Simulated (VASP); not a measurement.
Output of a VASP run:

File OSZICAR:
```
...
DAV:   2    -0.159403388801E+03   -0.10648E-01   -0.12394E-01  1504   0.151E+00    0.315E-01
DAV:   3    -0.159403314354E+03    0.74447E-04   -0.72261E-03  2002   0.381E-01    0.212E-01
DAV:   4    -0.159403004579E+03    0.30977E-03   -0.19636E-03  1866   0.226E-01    0.126E-01
DAV:   5    -0.159402925480E+03    0.79099E-04   -0.10115E-03  1864   0.180E-01    0.276E-02
DAV:   6    -0.159402938020E+03   -0.12540E-04   -0.18312E-04  1920   0.658E-02    0.173E-02
DAV:   7    -0.159402938019E+03    0.75852E-09   -0.13583E-05  1030   0.215E-02
  14 F= -.15940294E+03 E0= -.15940294E+03  d E =-.288927E-02
       N       E                     dE             d eps       ncg     rms          rms(c)
DAV:   1    -0.159402735502E+03    0.20252E-03   -0.14816E-01  1428   0.175E+00    0.615E-02
DAV:   2    -0.159403108692E+03   -0.37319E-03   -0.43183E-03  1508   0.281E-01    0.586E-02
DAV:   3    -0.159403111126E+03   -0.24345E-05   -0.25134E-04  2010   0.689E-02    0.396E-02
DAV:   4    -0.159403111210E+03   -0.83908E-07   -0.80311E-05  1584   0.456E-02
  15 F= -.15940311E+03 E0= -.15940311E+03  d E =-.306246E-02
       N       E                     dE             d eps       ncg     rms          rms(c)
DAV:   1    -0.159403104886E+03    0.62402E-05   -0.19463E-03  1470   0.207E-01    0.776E-03
DAV:   2    -0.159403112302E+03   -0.74162E-05   -0.73689E-05  1494   0.363E-02    0.692E-03
DAV:   3    -0.159403112445E+03   -0.14315E-06   -0.29204E-06   706   0.107E-02    0.410E-03
DAV:   4    -0.159403113142E+03   -0.69651E-06   -0.13570E-06   700   0.668E-03
  16 F= -.15940311E+03 E0= -.15940311E+03  d E =-.306440E-02
       N       E                     dE             d eps       ncg     rms          rms(c)
DAV:   1    -0.159402249957E+03    0.86249E-03   -0.21958E-01  1494   0.260E+00    0.927E-02
DAV:   2    -0.159403597913E+03   -0.13480E-02   -0.15571E-02  1488   0.461E-01    0.775E-02
DAV:   3    -0.159403639595E+03   -0.41682E-04   -0.97521E-04  2096   0.122E-01    0.498E-02
DAV:   4    -0.159403625192E+03    0.14403E-04   -0.12132E-04  1736   0.581E-02    0.298E-02
DAV:   5    -0.159403620757E+03    0.44346E-05   -0.58518E-05  1564   0.397E-02
  17 F= -.15940362E+03 E0= -.15940362E+03  d E =-.507616E-03
       N       E                     dE             d eps       ncg     rms          rms(c)
DAV:   1    -0.159402572624E+03    0.10526E-02   -0.20334E-01  1488   0.251E+00    0.904E-02
DAV:   2    -0.159403813941E+03   -0.12413E-02   -0.14350E-02  1488   0.443E-01    0.748E-02
DAV:   3    -0.159403851539E+03   -0.37599E-04   -0.89684E-04  2096   0.118E-01    0.480E-02
DAV:   4    -0.159403838590E+03    0.12950E-04   -0.11147E-04  1736   0.561E-02    0.282E-02
DAV:   5    -0.159403834710E+03    0.38803E-05   -0.53307E-05  1514   0.382E-02
  18 F= -.15940383E+03 E0= -.15940383E+03  d E =-.721568E-03
       N       E                     dE             d eps       ncg     rms          rms(c)
DAV:   1    -0.159402558744E+03    0.12798E-02   -0.25578E-01  1502   0.275E+00    0.106E-01
DAV:   2    -0.159404253193E+03   -0.16944E-02   -0.19965E-02  1534   0.488E-01    0.872E-02
DAV:   3    -0.159404299679E+03   -0.46486E-04   -0.12738E-03  2010   0.134E-01    0.528E-02
DAV:   4    -0.159404280711E+03    0.18968E-04   -0.13828E-04  1746   0.587E-02    0.287E-02
DAV:   5    -0.159404276666E+03    0.40448E-05   -0.53185E-05  1490   0.372E-02
  19 F= -.15940428E+03 E0= -.15940428E+03  d E =-.441957E-03
```

**OUTCAR**
```
------------------------ aborting loop because EDIFF is reached ----------------------------------------
  FORCE on cell =-STRESS in cart. coord.  units (eV):
  Direction    XX          YY          ZZ          XY          YZ          ZX
  --------------------------------------------------------------------------------------
  Total       -4.6535849     -1.7787682     -1.9822644     -0.0000000      0.0000000      0.0000000
  in kB      -15.2624667     -5.8338657     -6.5012771     -0.0000000      0.0000000      0.0000000
  external PRESSURE =      -9.1992032 kB  Pullay stress =       0.0000000 kB
  volume of cell :      488.51
      direct lattice vectors                 reciprocal lattice vectors
     2.969753503  0.000000000  0.000000000     0.336728284  0.000000000  0.000000000
     0.000000000  6.570041223  0.000000000     0.000000000  0.152206047  0.000000000
     0.000000000  0.000000000 25.037156219     0.000000000  0.000000000  0.039940638
 POSITION                                       TOTAL-FORCE (eV/Angst)
 -----------------------------------------------------------------------------------
      0.00000      3.28502      8.01952        -0.000000     -0.000000     -0.016617
      0.00000      0.00000     11.22199        -0.000000     -0.000000     -0.000562
      1.48488      5.35281      9.06491         0.000000     -0.003926     -0.005838
      1.48488      1.21723      9.06491        -0.000000      0.003926     -0.005838
      0.00000      3.28502     10.57319        -0.000000     -0.000000     -0.013246
      0.00000      3.28502     14.46397        -0.000000     -0.000000      0.013246
      1.48488      1.93925     12.51858        -0.000000      0.019262      0.000000
      1.48488      4.63080     12.51858        -0.000000     -0.019262      0.000000
      0.00000      0.00000     13.81517        -0.000000     -0.000000      0.000562
      1.48488      5.35281     15.97225        -0.000000     -0.003926      0.005838
      1.48488      1.21723     15.97225        -0.000000      0.003926      0.005838
      2.96975      3.28502     17.01764        -0.000000     -0.000000      0.016617
      2.96975      0.00000      9.36766         0.000000      0.000000      0.016304
      1.48488      3.28502      9.10564        -0.000000      0.000000     -0.004423
      0.00000      3.28502     12.51858        -0.000000     -0.000000      0.000000
      1.48488      0.00000     12.51858        -0.000000     -0.000000      0.000000
      0.00000      0.00000     15.66950        -0.000000      0.000000     -0.016304
      1.48488      3.28502     15.93151        -0.000000     -0.000000      0.004423
 -----------------------------------------------------------------------------------
    total drift:                                0.000000      0.000000     -0.000000
  FREE ENERGIE OF THE ION-ELECTRON SYSTEM (eV)
  ---------------------------------------------------
  free  energy   TOTEN  =      -159.4042766661 eV

  energy  without entropy=     -159.4042766661  energy(sigma->0) =     -159.40427667

 reached required accuracy - stopping structural energy minimisation
```
(Selected blocks of OUTCAR.)

### POSCAR
```
TiO2(110) slab
1
    2.9697535030     0.0000000000     0.0000000000
    0.0000000000     6.5700412233     0.0000000000
    0.0000000000     0.0000000000    25.0371562190
O Ti
12 6
Direct
  0.0000000000   0.5000000000   0.3176240000
  0.0000000000   0.0000000000   0.4488300000
  0.5000000000   0.8050000000   0.3687940000
  0.5000000000   0.1950000000   0.3687940000
  0.0000000000   0.5000000000   0.4199640000
  0.0000000000   0.5000000000   0.5800360000
  0.5000000000   0.3050000000   0.5000000000
  0.5000000000   0.6950000000   0.5000000000
  0.0000000000   0.0000000000   0.5511700000
  0.5000000000   0.8050000000   0.6312060000
  0.5000000000   0.1950000000   0.6312060000
  0.0000000000   0.5000000000   0.6823760000
  0.0000000000   0.0000000000   0.3687940000
  0.5000000000   0.5000000000   0.3687940000
  0.0000000000   0.5000000000   0.5000000000
  0.5000000000   0.0000000000   0.5000000000
  0.0000000000   0.0000000000   0.6312060000
  0.5000000000   0.5000000000   0.6312060000
```

**Question.** Write an INCAR and KPOINTS that could have produced this output.

**Answer.** This is not unique; one that fits is the input of the run itself, PBE GGA, plane waves, VASP's PBE PAW potentials (set 64).

**INCAR**
```
SYSTEM = TiO2(110) slab
PREC = Normal
ENCUT = 450
EDIFF = 1E-5
NELM = 100
ALGO = Normal
LREAL = Auto
LASPH = .TRUE.
ISMEAR = 0
SIGMA = 0.05
GGA = PE
LMAXMIX = 4
LWAVE = .TRUE.
LCHARG = .FALSE.
NELMIN = 4
LDIPOL = .TRUE.
IDIPOL = 3
DIPOL = 0.5 0.5 0.5
IBRION = 2
ISIF = 2
NSW = 50
EDIFFG = -0.03
```

### KPOINTS
```
Automatic
0
Gamma
  7 3 1
```

POTCAR, in this order: O Ti_sv (PBE.64 set). Program: vasp_std.

At this cut-off the stress carries a Pulay error, which pulls relaxed volumes low.

The cell is a thin slab with vacuum, built from TiO2 (rutile): (110) face.
